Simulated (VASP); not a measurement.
Here is a VASP 6.6.1 calculation.

INCAR

```
PREC = Accurate ; ENCUT = 520
EDIFF = 1E-6 ; ISMEAR = 0
SIGMA = 0.05 ; LREAL = False
LASPH = True ; NELM = 100
ALGO = Fast ; ISIF = 2
LWAVE = False ; LCHARG = True
ISPIN = 2 ; MAGMOM = 1 -0.5 0 0
LORBIT = 11 ; LMAXMIX = 4
LDAU = True ; LDAUTYPE = 2
LDAUL = 2 -1 ; LDAUU = 2 0
LDAUJ = 0 0 ; LDAUPRINT = 1
LELF = True ; LVHAR = True
NBANDS = 32
```

The input KPOINTS:

```
regular mesh
0
Gamma
  5 3 5
```

File POSCAR:

```
TeRu
1.0
    1.8975414400      3.2866381900      0.0000000000
   -5.6926243400      3.2866381900      0.0000000000
    0.0000000000      0.0000000000      3.7038128800
Ru Te
2 2
Direct
    0.0000000000      0.0000000000      0.0000000000
    0.5000000000      0.5000000000      0.0000000000
    0.5000000000      0.8333333333      0.5000000000
    0.0000000000      0.3333333333      0.5000000000
```

Potentials or basis: VASP PAW LDA potentials, release 64 (Ru_pv, Te).

Run with:

```bash
$ cat potpaw_LDA.64/Ru_pv/POTCAR potpaw_LDA.64/Te/POTCAR > POTCAR
$ mpirun -np 1 vasp_std > vasp.out
```

(1) Predict the net moment.

(2) Predict the band gap on the k mesh.

(3) Predict the largest force.

Answers

(1) 0.00 μB per cell.

(2) none (metal or under the smearing width).

(3) 0.040 eV/Å.

Caveat: the U is typed as a test and isn't derived for this compound.

The LDA+U single point behind this (4 atoms in its input) needed 2 min (wall time) on one MPI rank of AMD EPYC 7R43 (Zen 3). The host was shared with other jobs.
